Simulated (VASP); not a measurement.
Write the native input for VASP 6.6.1 that does the following.

| Item | Value |
| --- | --- |
| Task | single point |
| Functional | PBE |
| Dispersion | D3(BJ) |
| Potentials or basis | VASP PAW PBE potentials, release 64 (Nb_sv, Te) |
| Cutoff | 520 eV |
| k mesh | 9 × 9 × 1 |
| Occupations | gaussian, width 0.1 eV |
| Spin | no spin polarisation |
| Dipole correction | yes |
| Further INCAR settings | ALGO = Normal; EDIFF = 1e-06; NBANDS = 20 |

The structure of NbTe2 lies in POSCAR:

```
NbTe2
1.0
    3.6300251173      0.0000000000      0.0000000000
   -1.8150125587      3.1436939680      0.0000000000
    0.0000000000      0.0000000000     20.3142610030
Nb Te
1 2
Direct
    0.0000000000      0.0000000000      0.2883260435
    0.3333333333      0.6666666667      0.3797460809
    0.3333333333      0.6666666667      0.1969060061
```

The cell was built by a generator and needn't be a form met in nature.

The cell isn't the ideal one: the clean substrate in the cell of the map.

These files were run (other wordings do the same):

INCAR

```
SYSTEM = NbTe2
PREC = Accurate ; ENCUT = 520
EDIFF = 1E-6 ; ISMEAR = 0
SIGMA = 0.1 ; LREAL = .False.
LASPH = .True. ; NELM = 100
ALGO = Normal ; ISIF = 2
LWAVE = .False. ; LCHARG = .False.
LDIPOL = .True. ; IDIPOL = 3
DIPOL = 0.5 0.5 0.288 ; GGA = PE
IVDW = 12 ; NBANDS = 20
```

KPOINTS

```
regular mesh
0
Gamma
  9 9 1
  0 0 0
```

Potentials or basis: VASP PAW PBE potentials, release 64 (Nb_sv, Te).

Command:

```console
$ cat potpaw_PBE.64/Nb_sv/POTCAR potpaw_PBE.64/Te/POTCAR > POTCAR
$ mpirun -np 1 vasp_std > vasp.out
```

It gave:

* Band gap on the k mesh: none (metal or under the smearing width)
* Dispersion energy per atom: -0.390 eV

It took 95 s on 1 thread of Intel(R) Xeon(R) Platinum 8488C (Sapphire Rapids), on a shared host, peak memory 0.36 GiB.
